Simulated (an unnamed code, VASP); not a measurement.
# Si5Ge3O16 (amorphous 62SiO2-38GeO2 (mol %)): VASP beside the unnamed code, part 2 of 2

Aim: how closely do two programs agree when they are given the same cell, functional and k mesh? Of the first pair: The structure shown is the start of the unnamed-code relaxation below; VASP solves that cell, so the two are compared at the walk's first step.

VASP 6.6.1 and the unnamed code.

So far. Step 3 (VASP: single point, PBE, start cell, pair 1): The run ends at a pressure of 2.32 GPa, with forces up to 2.5 eV/Å.

## 6. VASP: single point, PBE, relaxed cell, pair 2

Level of this step: PBE; plane waves and PAW (Si, Ge_d, O) (VASP).

The same cell, functional, mesh and smearing now go to VASP, with its own data sets.

INCAR

```
SYSTEM = Si5Ge3O16
PREC = Accurate
ENCUT = 600
EDIFF = 1E-06
NELM = 120
ISMEAR = -1
SIGMA = 0.025
LREAL = Auto
ALGO = Normal
GGA = PE
NBANDS = 384
LORBIT = 11
LWAVE = .FALSE.
LCHARG = .FALSE.
ISIF = 2
LASPH = .TRUE.
GGA_COMPAT = .FALSE.
EFERMI = MIDGAP
NCORE = 2
```

POSCAR

```
Si5Ge3O16
1.0
   11.7184390000      0.1677670000     -0.3753560000
    0.1677670000     10.9669380000      0.1478340000
   -0.3753560000      0.1478340000     10.9203920000
Si Ge O
20 12 64
Direct
    0.9620200000      0.1866100000      0.7946400000
    0.2741300000      0.4262000000      0.9697400000
    0.6261600000      0.6987000000      0.4827400000
    0.8580500000      0.5319100000      0.4772000000
    0.1050900000      0.5321700000      0.5333600000
    0.1027300000      0.0260700000      0.4099400000
    0.0842800000      0.0571300000      0.0260700000
    0.5384900000      0.0920600000      0.6919500000
    0.7491800000      0.0906400000      0.8800800000
    0.0598700000      0.8377200000      0.8604500000
    0.9077500000      0.0593200000      0.2383300000
    0.3289200000      0.1621300000      0.0394200000
    0.3789300000      0.9765500000      0.8606400000
    0.2176000000      0.6325800000      0.7718500000
    0.5255700000      0.1866300000      0.2444800000
    0.4599400000      0.8407600000      0.0921300000
    0.4941100000      0.6016300000      0.2373400000
    0.6990400000      0.2923400000      0.0620500000
    0.5523100000      0.9751600000      0.4443900000
    0.8740700000      0.3459000000      0.2615700000
    0.4128400000      0.3817300000      0.4039300000
    0.5366600000      0.5107200000      0.9923100000
    0.0657200000      0.4968400000      0.1346300000
    0.7393400000      0.8779700000      0.0788800000
    0.8152800000      0.4360700000      0.7496700000
    0.1449300000      0.0363500000      0.6837300000
    0.4867100000      0.6264800000      0.7415200000
    0.1852300000      0.2559100000      0.5226600000
    0.3233100000      0.9094100000      0.3180600000
    0.8717600000      0.6547900000      0.9456700000
[... 60 atom lines left out ...]
    0.7864000000      0.5609200000      0.8455200000
    0.1643800000      0.7334800000      0.8596800000
    0.4591600000      0.9859200000      0.7438800000
    0.0441900000      0.9267100000      0.7415400000
    0.0028300000      0.3939400000      0.2346200000
    0.0985200000      0.1757000000      0.4155700000
```

KPOINTS

```
Automatic mesh
0
Gamma
1 1 1
0 0 0
```

The projector-augmented-wave data sets are Si, Ge_d and O (PBE family, release 64).

The run is started by

```
$ mpirun -np 8 vasp_gam
```

What it wrote:

```text
[... set-up lines as in an earlier step ...]
 entering main loop
       N       E                     dE             d eps       ncg     rms          rms(c)
DAV:   1     0.190827805825E+05    0.19083E+05   -0.25160E+05  1104   0.343E+03
DAV:   2     0.368174486858E+04   -0.15401E+05   -0.14396E+05   888   0.111E+03
DAV:   3    -0.329451708274E+03   -0.40112E+04   -0.38291E+04   880   0.357E+02
DAV:   4    -0.773911345617E+03   -0.44446E+03   -0.43741E+03   888   0.141E+02
[...]
DAV:  17    -0.697306728521E+03   -0.19973E-05   -0.10291E-04  1096   0.287E-02    0.115E-02
DAV:  18    -0.697306725924E+03    0.25963E-05   -0.11681E-05  1056   0.159E-02    0.611E-03
DAV:  19    -0.697306726573E+03   -0.64904E-06   -0.75903E-06   856   0.832E-03
   1 F= -.69730673E+03 E0= -.69730673E+03  d E =0.000000E+00
```

Hardware: 8 MPI ranks of AMD EPYC 9R45 (Zen 5), shared host.

OUTCAR, selected parts (step 6):

```text
  Total       -2.2220083     -2.3036832     -2.2827277     -0.0022447      0.0323777     -0.0971424
  in kB       -2.5405144     -2.6338966     -2.6099374     -0.0025664      0.0370188     -0.1110669
  external PRESSURE =      -2.5947828 kB  Pullay stress =       0.0000000 kB

 POSITION                                       TOTAL-FORCE (eV/Angst)
 -----------------------------------------------------------------------------------
     11.00641      2.32541      8.34427         0.003683      0.025509     -0.001995
      2.91988      4.86346     10.55005        -0.010697      0.003025     -0.011390
      7.27364      7.83901      5.13997         0.011569     -0.009346     -0.011853
      9.96512      6.04792      4.96777        -0.027528      0.024366     -0.029253
[...]
4.67276      5.42179      0.13815         0.063999      0.007744     -0.019947
      7.30750      9.44023      4.79600        -0.018251      0.011282      0.000415
      8.77448      7.18810      5.00016         0.009292     -0.023827      0.001626
      7.89580      4.21852      7.29191        -0.016204      0.027327      0.009644
      4.64419     10.30842      1.94275        -0.026102      0.000216      0.060787
      0.68794     10.18005     10.90197        -0.001130     -0.002195     -0.006549
      2.27987     10.85037      3.41140         0.070494     -0.037612      0.003715
      2.42394      5.64579      9.21751         0.011556      0.008791      0.006640
      6.44414      7.18288      3.88674         0.006518      0.012564      0.027563
[...]
-----------------------------------------------------------------------------------
    total drift:                                0.018714      0.020195      0.009100

  FREE ENERGIE OF THE ION-ELECTRON SYSTEM (eV)
  ---------------------------------------------------
  free  energy   TOTEN  =      -697.3067265735 eV

  energy  without entropy=     -697.3067265735  energy(sigma->0) =     -697.30672657

[... 3 further parts left out ...]
[key lines of the parts left out:]
E-fermi :   2.2190
```

The run ends at a pressure of -0.26 GPa, with forces up to 0.090 eV/Å.

## 7. Comparison

What differs besides the data sets and the points named for the pairs above, as far as they apply: the cutoff is 420 eV in the unnamed code and 600 eV in VASP (PREC = Accurate, projectors in real space). Total energies have different zeros and are not compared.

Compared:

```csv
quantity,unnamed code,VASP,difference
pressure (GPa),-0.01,-0.26,+0.25
gap on the k mesh (eV),2.605,2.575,+0.030
```

Forces on 7 of the 96 atoms, those with the largest forces and the largest differences (eV/Å; atoms numbered as in POSCAR):

| atom | unnamed code x, y, z | VASP x, y, z |
| --- | --- | --- |
| O35 | -0.008, 0.003, -0.002 | -0.062, 0.046, 0.034 |
| O42 | 0.001, -0.001, 0.002 | 0.070, -0.038, 0.004 |
| O73 | -0.007, 0.003, -0.002 | 0.016, 0.036, -0.074 |
| O78 | 0.000, 0.006, -0.004 | -0.043, -0.019, 0.077 |
| O87 | -0.006, 0.003, -0.002 | -0.068, 0.043, 0.027 |
| O89 | -0.019, 0.001, -0.006 | -0.070, 0.016, -0.038 |
| O90 | -0.005, -0.001, 0.003 | -0.033, -0.053, 0.050 |

The forces differ by 26 meV/Å r.m.s., where the r.m.s. force is 0.006 eV/Å in the unnamed code and 0.026 eV/Å in VASP: the atoms lie near their places of rest in the unnamed code, so a percentage would say little (all taken over all components). A gap on the mesh is an upper bound, since the band edges may lie between its points.

## 8. Summary of results

| Item | Value |
| --- | --- |
| r.m.s. force difference (single point, PBE, start cell, pair 1) | 4.8 % of the r.m.s. force |
| r.m.s. force difference (single point, PBE, relaxed cell, pair 2) | 26 meV/Å |

The r.m.s. force difference is 26 meV/Å (single point, PBE, relaxed cell, pair 2), beyond the 12 meV/Å picked in this series as the mark of a large difference. What causes the difference of the single point, PBE, start cell, pair 1 pair stays open here. What causes the difference of the single point, PBE, relaxed cell, pair 2 pair stays open here. How closely two codes agree says nothing of how well the functional describes the real material.

[Lines on the potential files, build, host, timing and source positions are cut from VASP's logs without a mark.]

[Logs are printed without paths, hosts, clocks, repeated set-up lines and the standing remarks that a program may print on its own settings, such as how far it seeks lower states.]

[Hosts, paths, dates, database ids (printed as entryN), source tags and the programs' standing remarks are cut or masked in the printed files.]

[VASP runs that did not converge can be left out without a line of their own.]
